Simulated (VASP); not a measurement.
# SiH₃I: convergence, excitations by TDDFT

SiH₃I, molecule in box, 5 atoms in the cell. LDA, TDDFT by the Casida equation; PAW potentials Si, I, H (LDA set). VASP 6.6.1.

Wanted: first excitation within 0.05 eV.

Kernel: local xc kernel.

POSCAR:
```
SiH3I
1.0
   12.1000000000      0.0000000000      0.0000000000
    0.0000000000     12.1000000000      0.0000000000
    0.0000000000      0.0000000000     12.1000000000
Si I H
1 1 3
Direct
    0.4854892582      0.5069454572      0.4942942142
    0.6568363598      0.4249123960      0.5616578506
    0.4045966937      0.5085735498      0.5861289250
    0.4436958698      0.4387636390      0.4016413217
    0.5093818185      0.6208049580      0.4562776886
```

The series start from Conduction bands in the pairs: 36; Valence bands in the pairs: 7; Vacuum around the molecule (Å): 9; Plane-wave cutoff (eV): 250. Each series keeps the choices made before it, and each single choice may use up half of a tolerance. Times cover all steps of a run.

## Conduction bands in the pairs

| Conduction bands in the pairs | First excitation (eV) | Time (s) |
|---|---|---|
| 4 | 5.102 | 9.6 |
| 12 | 5.093 | 9.7 |
| 24 | 5.087 | 9.7 |
| 36 | 5.079 | 9.8 |
| 60 | 5.075 | 12 |
| 100 (reference) | 5.068 | 15 |

Chosen: 24, the loosest value from which every tighter one stays within half of the tolerance.

## Valence bands in the pairs

| Valence bands in the pairs | First excitation (eV) | Time (s) |
|---|---|---|
| 1 | 5.100 | 9.7 |
| 3 | 5.091 | 9.5 |
| 6 | 5.088 | 9.7 |
| 7 (reference) | 5.087 | 9.7 |

Chosen: 1.

## Vacuum around the molecule (Å)

| Vacuum around the molecule (Å) | First excitation (eV) | Time (s) |
|---|---|---|
| 6 | 5.166 | 3.6 |
| 9 | 5.100 | 9.7 |
| 12 (reference) | 5.090 | 21 |

Chosen: 9.

## Plane-wave cutoff (eV)

| Plane-wave cutoff (eV) | First excitation (eV) | Time (s) |
|---|---|---|
| 180 | 5.083 | 5.5 |
| 220 | 5.104 | 6.0 |
| 250 | 5.100 | 9.7 |
| 300 (reference) | 5.108 | 11 |

Chosen: 220.

## All choices together

| Input | First excitation (eV) | Time (s) |
|---|---|---|
| one pair of orbitals (naive) | 5.122 | 9.5 |
| chosen settings | 5.104 | 6.0 |
| reference settings throughout | 5.072 | 68 |

The tolerance is met.

## The input

INCAR.step1:
```
ALGO = Normal ; CSHIFT = 0.1
EDIFF = 1E-7 ; ENCUT = 220
GGA = CA ; ISMEAR = 0
LASPH = T ; LCHARG = F
LOPTICS = T ; LWAVE = T
NBANDS = 47 ; NEDOS = 2000
PREC = Accurate ; SIGMA = 0.02
```

INCAR.step2:
```
ALGO = TDHF ; ANTIRES = 0
CSHIFT = 0.15 ; EDIFF = 1E-7
ENCUT = 220 ; ENCUTGW = 150
GGA = CA ; IBSE = 2
ISMEAR = 0 ; ISTART = 1
LADDER = F ; LASPH = T
LCHARG = F ; LFXC = T
LHARTREE = T ; LWAVE = F
NBANDS = 48 ; NBANDSO = 1
NBANDSV = 24 ; NBSEEIG = 6
NOMEGA = 1000 ; OMEGAMAX = 25
PREC = Accurate ; PRECFOCK = Fast
SIGMA = 0.02
```

KPOINTS:
```
k-points
0
Gamma
  1 1 1
```

Commands (each step's output is kept before the next begins):
```
cat potpaw_LDA.64/Si/POTCAR potpaw_LDA.64/I/POTCAR potpaw_LDA.64/H/POTCAR > POTCAR
cp INCAR.step1 INCAR
mpirun -np 4 vasp_gam > vasp.out
cp INCAR.step2 INCAR
mpirun -np 4 vasp_gam > vasp.out
```

The naive input happens to agree within the tolerance here, in 9.5 s.

Limits: Spin-orbit coupling is left out, which can matter with atoms this heavy.

The chosen input took VASP 6.6.1 6.0 s on 4 cores (Intel Xeon 6975P-C (Granite Rapids)), a shared host.
